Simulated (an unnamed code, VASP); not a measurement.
# One calculation of WAu, two programs

```xyz
2
Lattice="0.0000 2.7480 2.7480 2.7480 0.0000 2.7480 2.7480 2.7480 0.0000" Properties=species:S:1:pos:R:3 pbc="T T T"
W     0.0000    0.0000    0.0000
Au    4.1220    4.1220    4.1220
```

The cell was built by a generator and needn't be a form met in nature.

Alike in both runs: task relaxation of cell and atoms; functional PBE; k mesh 8 × 8 × 8; occupations fermi-dirac, width 0.05 eV; no spin polarisation.

```csv
,VASP,unnamed code
version,VASP 6.6.1,unnamed code
potentials or method,"VASP PAW PBE potentials, release 64 (W_sv, Au)",unnamed-code PAW
plane-wave cutoff (eV),600,420
valence electrons in the cell,25,33
```

The unnamed code gave:

| Property | Result |
| --- | --- |
| gap on the k mesh at the Fermi level, each at its own relaxed structure (eV) | none |
| relaxed volume (Å³/atom) | 24.63 |
| relaxed cell length with the largest relative difference (Å) | 4.114 |
| energy change over the relaxation (meV/atom) | -335 |

Task: Which values does VASP return?

Result: gap on the k mesh at the Fermi level, each at its own relaxed structure (eV): none; relaxed volume (Å³/atom): 24.65; relaxed cell length with the largest relative difference (Å): 4.116; energy change over the relaxation (meV/atom): -340.

A gap of «none» marks a metal or a gap that the smearing closes. The two sets of potentials don't hold the same shells in valence.

Caveats: the volume moved by over 15 %; the plane-wave basis is chosen anew once the cell has moved, so the energies of steps on either side of that aren't comparable (unnamed code). Spin-orbit coupling is left out, which matters for the levels of Au, W.

Cost of the runs:

- unnamed code: 8.8 s of wall time on 2 threads of an Intel Xeon 6975P-C (Granite Rapids), started by `dft run input.yaml --threads 2 --pin off --max-ram 5632MiB --backend cpu --events-out ev --progress --plain --runs-dir out`.

Each run was timed once on a shared host, so it is rough. The unnamed code's time covers its whole relaxation, of 7 steps. The unnamed code was a development build.
